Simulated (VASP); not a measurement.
Calculation: PBE GGA, VASP's PBE PAW potentials (set 64) (plane waves; VASP 6.6.1).

VASP input:

**INCAR**
```
# general
SYSTEM   =  CuGa31As32
PREC     =  Normal
ENCUT    =  400
LREAL    =  Auto
LASPH    =  T
ISYM     =  0
NELECT   =  267.0

# electronic loop
EDIFF    =  1E-5
NELM     =  100
NELMIN   =  4
ALGO     =  Fast
LMAXMIX  =  4

# smearing
ISMEAR   =  0
SIGMA    =  0.05

# functional
GGA      =  PE

# spin
ISPIN    =  2
MAGMOM   =  64*0.0156
NUPDOWN  =  1

# ions
IBRION   =  2
NSW      =  60
ISIF     =  2
EDIFFG   =  -0.03

# output
LWAVE    =  T
LCHARG   =  F
LORBIT   =  10
```

File KPOINTS:
```
Automatic
0
Gamma
1 1 1
```

### POSCAR
```
CuGa31As32
1
   11.5222104216     0.0000000000     0.0000000000
    0.0000000000    11.5222104216    -0.0000000000
   -0.0000000000    -0.0000000000    11.5222104216
Ga As Cu
31 32 1
Direct
  0.5000000000   0.0000000000   0.0000000000
  0.7500000000   0.2500000000   0.0000000000
  0.7500000000   0.0000000000   0.2500000000
  0.0000000000   0.0000000000   0.0000000000
  0.2500000000   0.2500000000   0.0000000000
  0.5000000000   0.5000000000   0.0000000000
  0.7500000000   0.7500000000   0.0000000000
  0.2500000000   0.0000000000   0.2500000000
  0.5000000000   0.2500000000   0.2500000000
  0.7500000000   0.5000000000   0.2500000000
  0.5000000000   0.0000000000   0.5000000000
  0.7500000000   0.2500000000   0.5000000000
  0.7500000000   0.0000000000   0.7500000000
  0.0000000000   0.5000000000   0.0000000000
  0.2500000000   0.7500000000   0.0000000000
  0.0000000000   0.2500000000   0.2500000000
  0.2500000000   0.5000000000   0.2500000000
  0.5000000000   0.7500000000   0.2500000000
  0.0000000000   0.0000000000   0.5000000000
  0.2500000000   0.2500000000   0.5000000000
  0.7500000000   0.7500000000   0.5000000000
  0.2500000000   0.0000000000   0.7500000000
  0.5000000000   0.2500000000   0.7500000000
  0.7500000000   0.5000000000   0.7500000000
  0.0000000000   0.7500000000   0.2500000000
  0.0000000000   0.5000000000   0.5000000000
  0.2500000000   0.7500000000   0.5000000000
  0.0000000000   0.2500000000   0.7500000000
  0.2500000000   0.5000000000   0.7500000000
  0.5000000000   0.7500000000   0.7500000000
  0.0000000000   0.7500000000   0.7500000000
  0.6250000000   0.1250000000   0.1250000000
  0.8750000000   0.3750000000   0.1250000000
  0.8750000000   0.1250000000   0.3750000000
  0.1250000000   0.1250000000   0.1250000000
  0.3750000000   0.3750000000   0.1250000000
  0.6250000000   0.6250000000   0.1250000000
  0.8750000000   0.8750000000   0.1250000000
  0.3750000000   0.1250000000   0.3750000000
  0.6254130000   0.3791350000   0.3785160000
  0.8750000000   0.6250000000   0.3750000000
  0.6250000000   0.1250000000   0.6250000000
  0.8750000000   0.3750000000   0.6250000000
  0.8750000000   0.1250000000   0.8750000000
  0.1250000000   0.6250000000   0.1250000000
  0.3750000000   0.8750000000   0.1250000000
  0.1250000000   0.3750000000   0.3750000000
  0.3759360000   0.6266890000   0.3753570000
  0.6250000000   0.8750000000   0.3750000000
  0.1250000000   0.1250000000   0.6250000000
  0.3760740000   0.3791450000   0.6264650000
  0.6228940000   0.6213760000   0.6265390000
  0.8750000000   0.8750000000   0.6250000000
  0.3750000000   0.1250000000   0.8750000000
  0.6250000000   0.3750000000   0.8750000000
  0.8750000000   0.6250000000   0.8750000000
  0.1250000000   0.8750000000   0.3750000000
  0.1250000000   0.6250000000   0.6250000000
  0.3750000000   0.8750000000   0.6250000000
  0.1250000000   0.3750000000   0.8750000000
  0.3750000000   0.6250000000   0.8750000000
  0.6250000000   0.8750000000   0.8750000000
  0.1250000000   0.8750000000   0.8750000000
  0.4995300000   0.4975620000   0.5034130000
```

POTCAR, in this order: Ga As Cu (PBE.64 set). Program: vasp_gam.

Q: What will the output report for the number of irreducible k-points (NKPTS), largest plane-wave count, FFT grid (NGX, NGY, NGZ)?

A: 
| Property | Value |
|---|---|
| number of irreducible k-points (NKPTS) | 1 |
| largest plane-wave count | 13913 |
| FFT grid (NGX, NGY, NGZ) | 56 × 56 × 56 |

The cell is a supercell with a defect, built from GaAs (zinc blende): Cu_Ga, charge -3.
